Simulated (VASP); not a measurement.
These are PBE GGA, VASP's PBE PAW potentials (set 64) (plane waves; VASP) values and carry that method's errors.

VASP input:

**INCAR**
```
ALGO = Fast
EDIFF = 1E-5
EDIFFG = -0.03
ENCUT = 400
GGA = PE
IBRION = 2
ISIF = 2
ISMEAR = 0
ISYM = 0
LASPH = .True.
LCHARG = .False.
LMAXMIX = 4
LREAL = Auto
LWAVE = .True.
NELECT = 640.0
NELM = 100
NELMIN = 4
NSW = 60
PREC = Normal
SIGMA = 0.05
SYSTEM = InZn35O36
```

POSCAR:
```
InZn35O36
1
    4.9323206973    -8.5430314063     0.0000000000
    4.9323206973     8.5430314063     0.0000000000
    0.0000000000     0.0000000000    10.5847754337
Zn O In
35 36 1
Direct
  0.2222220000   0.1111110000   0.2500000000
  0.1111110000   0.2222220000   0.0000000000
  0.2222220000   0.1111110000   0.7500000000
  0.1111110000   0.2222220000   0.5000000000
  0.2222220000   0.4444440000   0.2500000000
  0.1111110000   0.5555560000   0.0000000000
  0.2222220000   0.4444440000   0.7500000000
  0.1111110000   0.5555560000   0.5000000000
  0.2222220000   0.7777780000   0.2500000000
  0.1111110000   0.8888890000   0.0000000000
  0.2222220000   0.7777780000   0.7500000000
  0.1111110000   0.8888890000   0.5000000000
  0.5555560000   0.1111110000   0.2500000000
  0.4444440000   0.2222220000   0.0000000000
  0.5555560000   0.1111110000   0.7500000000
  0.4444440000   0.2222220000   0.5000000000
  0.5555560000   0.4444440000   0.2500000000
  0.4444440000   0.5555560000   0.0000000000
  0.5555560000   0.4444440000   0.7500000000
  0.5555560000   0.7777780000   0.2500000000
  0.4444440000   0.8888890000   0.0000000000
  0.5555560000   0.7777780000   0.7500000000
  0.4444440000   0.8888890000   0.5000000000
  0.8888890000   0.1111110000   0.2500000000
  0.7777780000   0.2222220000   0.0000000000
  0.8888890000   0.1111110000   0.7500000000
  0.7777780000   0.2222220000   0.5000000000
  0.8888890000   0.4444440000   0.2500000000
  0.7777780000   0.5555560000   0.0000000000
  0.8888890000   0.4444440000   0.7500000000
  0.7777780000   0.5555560000   0.5000000000
  0.8888890000   0.7777780000   0.2500000000
  0.7777780000   0.8888890000   0.0000000000
  0.8888890000   0.7777780000   0.7500000000
  0.7777780000   0.8888890000   0.5000000000
  0.2222220000   0.1111110000   0.4410000000
  0.1111110000   0.2222220000   0.1910000000
  0.2222220000   0.1111110000   0.9410000000
  0.1111110000   0.2222220000   0.6910000000
  0.2230370000   0.4445880000   0.4365480000
  0.1111110000   0.5555560000   0.1910000000
  0.2222220000   0.4444440000   0.9410000000
  0.1111110000   0.5555560000   0.6910000000
  0.2222220000   0.7777780000   0.4410000000
  0.1111110000   0.8888890000   0.1910000000
  0.2222220000   0.7777780000   0.9410000000
  0.1111110000   0.8888890000   0.6910000000
  0.5555560000   0.1111110000   0.4410000000
  0.4444440000   0.2222220000   0.1910000000
  0.5555560000   0.1111110000   0.9410000000
  0.4444440000   0.2222220000   0.6910000000
  0.5520270000   0.4441260000   0.4382520000
  0.4444440000   0.5555560000   0.1910000000
  0.5555560000   0.4444440000   0.9410000000
  0.4470010000   0.5578400000   0.6929260000
  0.5553270000   0.7725700000   0.4416310000
  0.4444440000   0.8888890000   0.1910000000
  0.5555560000   0.7777780000   0.9410000000
  0.4444440000   0.8888890000   0.6910000000
  0.8888890000   0.1111110000   0.4410000000
  0.7777780000   0.2222220000   0.1910000000
  0.8888890000   0.1111110000   0.9410000000
  0.7777780000   0.2222220000   0.6910000000
  0.8888890000   0.4444440000   0.4410000000
  0.7777780000   0.5555560000   0.1910000000
  0.8888890000   0.4444440000   0.9410000000
  0.7777780000   0.5555560000   0.6910000000
  0.8888890000   0.7777780000   0.4410000000
  0.7777780000   0.8888890000   0.1910000000
  0.8888890000   0.7777780000   0.9410000000
  0.7777780000   0.8888890000   0.6910000000
  0.4398020000   0.5552580000   0.4992950000
```

### KPOINTS
```
Automatic mesh
0
Gamma
1 1 1
0 0 0
```

POTCAR, in this order: Zn O In (PBE.64 set). Program: vasp_gam.

Output

### OSZICAR
```
...
RMM:   2    -0.319915427020E+03   -0.91057E-01   -0.10123E+00   768   0.184E+00    0.839E-01
RMM:   3    -0.319918466295E+03   -0.30393E-02   -0.11455E-01   769   0.666E-01    0.411E-01
RMM:   4    -0.319917344880E+03    0.11214E-02   -0.13695E-02   776   0.263E-01    0.239E-01
RMM:   5    -0.319916894757E+03    0.45012E-03   -0.37240E-03   771   0.130E-01    0.622E-02
RMM:   6    -0.319916960976E+03   -0.66219E-04   -0.96708E-04   788   0.587E-02    0.387E-02
RMM:   7    -0.319916970008E+03   -0.90325E-05   -0.21402E-04   764   0.271E-02    0.196E-02
RMM:   8    -0.319916974101E+03   -0.40930E-05   -0.40202E-05   545   0.121E-02
   4 F= -.31991697E+03 E0= -.31991697E+03  d E =-.118831E+00
       N       E                     dE             d eps       ncg     rms          rms(c)
DAV:   1    -0.319916994314E+03   -0.24306E-04   -0.16251E-01   848   0.739E-01    0.853E-02
RMM:   2    -0.319917255390E+03   -0.26108E-03   -0.29349E-03   768   0.972E-02    0.444E-02
RMM:   3    -0.319917262860E+03   -0.74696E-05   -0.31748E-04   748   0.346E-02    0.216E-02
RMM:   4    -0.319917259495E+03    0.33648E-05   -0.41624E-05   546   0.131E-02
   5 F= -.31991726E+03 E0= -.31991726E+03  d E =-.119117E+00
       N       E                     dE             d eps       ncg     rms          rms(c)
DAV:   1    -0.319920230049E+03   -0.29672E-02   -0.11893E+01   784   0.658E+00    0.681E-01
RMM:   2    -0.319944696521E+03   -0.24466E-01   -0.26857E-01   768   0.107E+00    0.475E-01
RMM:   3    -0.319946187347E+03   -0.14908E-02   -0.33072E-02   768   0.393E-01    0.240E-01
RMM:   4    -0.319946003207E+03    0.18414E-03   -0.37124E-03   780   0.144E-01    0.161E-01
RMM:   5    -0.319945860414E+03    0.14279E-03   -0.97532E-04   767   0.747E-02    0.711E-02
RMM:   6    -0.319945888168E+03   -0.27753E-04   -0.29490E-04   761   0.320E-02    0.350E-02
RMM:   7    -0.319945877938E+03    0.10229E-04   -0.63460E-05   630   0.171E-02    0.190E-02
RMM:   8    -0.319945881875E+03   -0.39362E-05   -0.22350E-05   494   0.729E-03
   6 F= -.31994588E+03 E0= -.31994588E+03  d E =-.286224E-01
       N       E                     dE             d eps       ncg     rms          rms(c)
DAV:   1    -0.319941878432E+03    0.39995E-02   -0.41644E+00   784   0.389E+00    0.399E-01
RMM:   2    -0.319950367180E+03   -0.84887E-02   -0.93150E-02   768   0.627E-01    0.281E-01
RMM:   3    -0.319950879960E+03   -0.51278E-03   -0.11443E-02   768   0.230E-01    0.141E-01
RMM:   4    -0.319950812628E+03    0.67332E-04   -0.12568E-03   778   0.824E-02    0.969E-02
RMM:   5    -0.319950762949E+03    0.49679E-04   -0.34462E-04   766   0.435E-02    0.405E-02
RMM:   6    -0.319950772856E+03   -0.99068E-05   -0.96586E-05   702   0.188E-02
   7 F= -.31995077E+03 E0= -.31995077E+03  d E =-.335134E-01
       N       E                     dE             d eps       ncg     rms          rms(c)
DAV:   1    -0.319952379937E+03   -0.16170E-02   -0.26864E+00   816   0.314E+00    0.281E-01
RMM:   2    -0.319956621624E+03   -0.42417E-02   -0.46025E-02   768   0.443E-01    0.192E-01
RMM:   3    -0.319956835576E+03   -0.21395E-03   -0.53197E-03   768   0.160E-01    0.995E-02
RMM:   4    -0.319956794090E+03    0.41486E-04   -0.61593E-04   770   0.585E-02    0.625E-02
RMM:   5    -0.319956772745E+03    0.21345E-04   -0.17320E-04   767   0.307E-02    0.240E-02
RMM:   6    -0.319956777328E+03   -0.45828E-05   -0.48668E-05   597   0.136E-02
   8 F= -.31995678E+03 E0= -.31995678E+03  d E =-.600447E-02
       N       E                     dE             d eps       ncg     rms          rms(c)
DAV:   1    -0.319951269883E+03    0.55029E-02   -0.39216E+00   800   0.379E+00    0.337E-01
RMM:   2    -0.319957441013E+03   -0.61711E-02   -0.66990E-02   768   0.534E-01    0.231E-01
RMM:   3    -0.319957752073E+03   -0.31106E-03   -0.77375E-03   768   0.193E-01    0.120E-01
RMM:   4    -0.319957690628E+03    0.61444E-04   -0.89731E-04   770   0.706E-02    0.759E-02
RMM:   5    -0.319957659021E+03    0.31607E-04   -0.25477E-04   767   0.371E-02    0.289E-02
RMM:   6    -0.319957665828E+03   -0.68073E-05   -0.72243E-05   690   0.165E-02
   9 F= -.31995767E+03 E0= -.31995767E+03  d E =-.689297E-02
       N       E                     dE             d eps       ncg     rms          rms(c)
DAV:   1    -0.319957348801E+03    0.31022E-03   -0.50940E-01   848   0.136E+00    0.117E-01
RMM:   2    -0.319958113884E+03   -0.76508E-03   -0.83261E-03   768   0.188E-01    0.800E-02
RMM:   3    -0.319958151790E+03   -0.37906E-04   -0.95997E-04   768   0.677E-02    0.408E-02
RMM:   4    -0.319958143103E+03    0.86877E-05   -0.10529E-04   711   0.237E-02    0.272E-02
RMM:   5    -0.319958138906E+03    0.41964E-05   -0.31358E-05   513   0.126E-02
  10 F= -.31995814E+03 E0= -.31995814E+03  d E =-.736605E-02
       N       E                     dE             d eps       ncg     rms          rms(c)
DAV:   1    -0.319957611324E+03    0.53178E-03   -0.21989E+00   792   0.282E+00    0.251E-01
RMM:   2    -0.319960747352E+03   -0.31360E-02   -0.34390E-02   768   0.375E-01    0.149E-01
RMM:   3    -0.319960894738E+03   -0.14739E-03   -0.40530E-03   768   0.136E-01    0.756E-02
RMM:   4    -0.319960867451E+03    0.27288E-04   -0.44975E-04   772   0.482E-02    0.483E-02
RMM:   5    -0.319960851629E+03    0.15821E-04   -0.12481E-04   732   0.249E-02    0.143E-02
RMM:   6    -0.319960854547E+03   -0.29177E-05   -0.31899E-05   525   0.115E-02
  11 F= -.31996085E+03 E0= -.31996085E+03  d E =-.271564E-02
       N       E                     dE             d eps       ncg     rms          rms(c)
DAV:   1    -0.319960816645E+03    0.34984E-04   -0.39684E-02   872   0.380E-01    0.352E-02
RMM:   2    -0.319960877672E+03   -0.61026E-04   -0.66643E-04   767   0.520E-02    0.212E-02
RMM:   3    -0.319960880764E+03   -0.30920E-05   -0.78797E-05   647   0.190E-02    0.114E-02
RMM:   4    -0.319960880359E+03    0.40463E-06   -0.10044E-05   450   0.767E-03
  12 F= -.31996088E+03 E0= -.31996088E+03  d E =-.274145E-02
       N       E                     dE             d eps       ncg     rms          rms(c)
DAV:   1    -0.319959966638E+03    0.91413E-03   -0.14028E+00   784   0.225E+00    0.191E-01
RMM:   2    -0.319962380434E+03   -0.24138E-02   -0.26428E-02   768   0.329E-01    0.119E-01
RMM:   3    -0.319962525345E+03   -0.14491E-03   -0.33017E-03   768   0.122E-01    0.628E-02
RMM:   4    -0.319962510720E+03    0.14625E-04   -0.34096E-04   766   0.414E-02    0.447E-02
RMM:   5    -0.319962495484E+03    0.15236E-04   -0.10170E-04   697   0.226E-02    0.164E-02
RMM:   6    -0.319962497850E+03   -0.23656E-05   -0.25398E-05   496   0.100E-02
  13 F= -.31996250E+03 E0= -.31996250E+03  d E =-.161749E-02
       N       E                     dE             d eps       ncg     rms          rms(c)
DAV:   1    -0.319961973611E+03    0.52187E-03   -0.37029E-01   808   0.116E+00    0.979E-02
RMM:   2    -0.319962629661E+03   -0.65605E-03   -0.71628E-03   768   0.171E-01    0.628E-02
RMM:   3    -0.319962666837E+03   -0.37176E-04   -0.88224E-04   766   0.631E-02    0.342E-02
RMM:   4    -0.319962662052E+03    0.47848E-05   -0.92404E-05   696   0.216E-02
  14 F= -.31996266E+03 E0= -.31996266E+03  d E =-.178169E-02
       N       E                     dE             d eps       ncg     rms          rms(c)
DAV:   1    -0.319961931693E+03    0.73514E-03   -0.99395E-01   792   0.191E+00    0.149E-01
RMM:   2    -0.319963655192E+03   -0.17235E-02   -0.18491E-02   768   0.274E-01    0.801E-02
RMM:   3    -0.319963759094E+03   -0.10390E-03   -0.22575E-03   768   0.102E-01    0.456E-02
RMM:   4    -0.319963753969E+03    0.51246E-05   -0.24254E-04   745   0.345E-02    0.324E-02
RMM:   5    -0.319963744336E+03    0.96335E-05   -0.64774E-05   671   0.182E-02
  15 F= -.31996374E+03 E0= -.31996374E+03  d E =-.108228E-02
```

**OUTCAR**
```
------------------------ aborting loop because EDIFF is reached ----------------------------------------
  FORCE on cell =-STRESS in cart. coord.  units (eV):
  Direction    XX          YY          ZZ          XY          YZ          ZX
  --------------------------------------------------------------------------------------
  Total       -2.3255300     -1.8411950     -5.0275052     -0.0156196     -0.0035133      0.0305587
  in kB       -4.1769336     -3.3070092     -9.0300085     -0.0280546     -0.0063104      0.0548871
  external PRESSURE =      -5.5046504 kB  Pullay stress =       0.0000000 kB
  volume of cell :      892.02
      direct lattice vectors                 reciprocal lattice vectors
     4.932320697 -8.543031406  0.000000000     0.101372159 -0.058527234  0.000000000
     4.932320697  8.543031406  0.000000000     0.101372159  0.058527234  0.000000000
     0.000000000  0.000000000 10.584775434     0.000000000  0.000000000  0.094475316
  FREE ENERGIE OF THE ION-ELECTRON SYSTEM (eV)
  ---------------------------------------------------
  free  energy   TOTEN  =      -319.9637443357 eV

  energy  without entropy=     -319.9637443357  energy(sigma->0) =     -319.96374434

 reached required accuracy - stopping structural energy minimisation
```
(Selected blocks of OUTCAR.)

**CONTCAR**
```
InZn35O36
   1.00000000000000
     4.9323206972999998   -8.5430314063000008    0.0000000000000000
     4.9323206972999998    8.5430314063000008    0.0000000000000000
     0.0000000000000000    0.0000000000000000   10.5847754337000008
  Zn              O               In
    35    36     1
Direct
     0.2218463433320966    0.1103476181322915    0.2504916503813087
     0.1100473397277489    0.2198904477851263    0.0004097770133568
     0.2220233699575794    0.1105901031521240    0.7509882642828588
     0.1060806961024580    0.2158263432917235    0.5015701440567436
     0.2177002384806712    0.4421817669497523    0.2432048657662828
     0.1099909288430631    0.5568320766396235    0.0004018370227962
     0.2164081516796271    0.4416191897933446    0.7563551980051955
     0.1059043975399998    0.5567676732280141    0.5015373448292743
     0.2219100266197183    0.7781356801753764    0.2504964325856525
     0.1111643753094880    0.8888894003163590    0.0011407964831206
     0.2220535614941635    0.7781256026607353    0.7510365595370765
     0.1111678697563956    0.8887918167165564    0.5008646635657880
     0.5562653511012503    0.1114696512726413    0.2497722903180049
     0.4433354034341791    0.2200451073314287    0.0005347941657955
     0.5559810892897135    0.1113528403696394    0.7510827042632592
     0.4429249937294565    0.2161155218620017    0.5016463410623638
     0.5576063685515009    0.4422546491491519    0.2436352485806942
     0.4445276272735884    0.5556600315199698    0.0022728975188423
     0.5584526726575683    0.4416218326454078    0.7561318647861656
     0.5577446865185186    0.7819879689412040    0.2437535724444135
     0.4433837976210315    0.8899356229844515    0.0006120317825811
     0.5585508802919481    0.7835426723973938    0.7561166443562385
     0.4431307408942838    0.8934251022100238    0.5016703341505215
     0.8885120651849956    0.1114156018326734    0.2498150010651740
     0.7778142172322162    0.2222548015830267    0.0006698433039498
     0.8888479414690879    0.1114041816800646    0.7510287935760345
     0.7777171757639899    0.2221121493257070    0.5013455380395050
     0.8884978301241865    0.4438334772021455    0.2497672902259385
     0.7799464353033740    0.5566804126558722    0.0005745482882567
     0.8887479969113612    0.4441666871612206    0.7509480964376603
     0.7831347345005246    0.5569130823794285    0.5016390700457596
     0.8897080114547975    0.7781670225073859    0.2504970307182677
     0.7800082953432098    0.8899516857097647    0.0005582683259660
     0.8895614334748444    0.7780763762149886    0.7511717849139580
     0.7834864749633823    0.8929636996158272    0.5018133540248038
     0.2223143637954613    0.1114337221096618    0.4401347958674267
     0.1102141742234761    0.2201669169100491    0.1893660948551963
     0.2219933438314886    0.1104746873323292    0.9396647326324506
     0.1116953104324712    0.2228279144140909    0.6900900812841342
     0.2091379778597626    0.4378850878451749    0.4350494849478738
     0.1102363794283694    0.5567301986303587    0.1893464074648801
     0.2216640127880252    0.4441748786484405    0.9440241343626128
     0.1116321174025330    0.5556260096307769    0.6900880726178882
     0.2225220422551225    0.7774379501953522    0.4401348566975576
     0.1111632722640063    0.8888698886352115    0.1901391863689026
     0.2220637460649114    0.7781744214735649    0.9396975604224920
     0.1111738931218715    0.8889025144085864    0.6896713435722838
     0.5567985503657716    0.1116528473457637    0.4389117129206919
     0.4432859891144551    0.2203066046118992    0.1895007864813838
     0.5560489251479299    0.1113470182144277    0.9397113042053720
     0.4445681834706237    0.2227523748517879    0.6901734911731191
     0.5609728134061530    0.4384008771032352    0.4354337551978245
     0.4442800095396983    0.5554986824879019    0.1946172096387116
     0.5558426333611582    0.4441848866502802    0.9438530662490262
     0.4443303800040976    0.5555403525958462    0.7005303142143946
     0.5613480059821040    0.7893752015868026    0.4355307089899009
     0.4434305561115616    0.8896010238061246    0.1896050779760703
     0.5559268749605759    0.7783845973091038    0.9438018378282476
     0.4446068310335384    0.8885243190427190    0.6902103177940087
     0.8877841132188311    0.1112243052816171    0.4389456617445698
     0.7778198948429950    0.2222635779562019    0.1895295269879188
     0.8886481628235711    0.1113238685226256    0.9396322406173234
     0.7778255218864973    0.2222601116306661    0.6902289631457453
     0.8876487470622116    0.4430203037504284    0.4389037301387964
     0.7795341606237235    0.5567131298533741    0.1895393349254127
     0.8885994122530969    0.4439689442283243    0.9395725706699590
     0.7772977004624050    0.5556147915860908    0.6901876041909466
     0.8885303822665190    0.7775256595199067    0.4401251343014905
     0.7796310318851684    0.8896186006031648    0.1895459700137924
     0.8895455675790853    0.7780693379511897    0.9398064128883949
     0.7774810279804836    0.8885117695754606    0.6903073071853179
     0.4431923692182249    0.5548687263090200    0.4994863335043524
```

At this cut-off the stress carries a Pulay error, which pulls relaxed volumes low. The cell is charged, with a uniform compensating background. The supercell is sampled at Γ alone, which is coarse: total energies, pressure and levels can be off, energies of defects by several tenths of an eV.

The cell is a supercell with a defect, built from ZnO (wurtzite): In_Zn, charge -1. Indium on a zinc site is a shallow donor, so the two electrons beyond its +1 state fill the bottom of the supercell's conduction band here. This is not a charge state bound to the defect, and its energy should not be read as that of a stable acceptor level. The run is not spin-polarised, so no state with unpaired spins was tried.
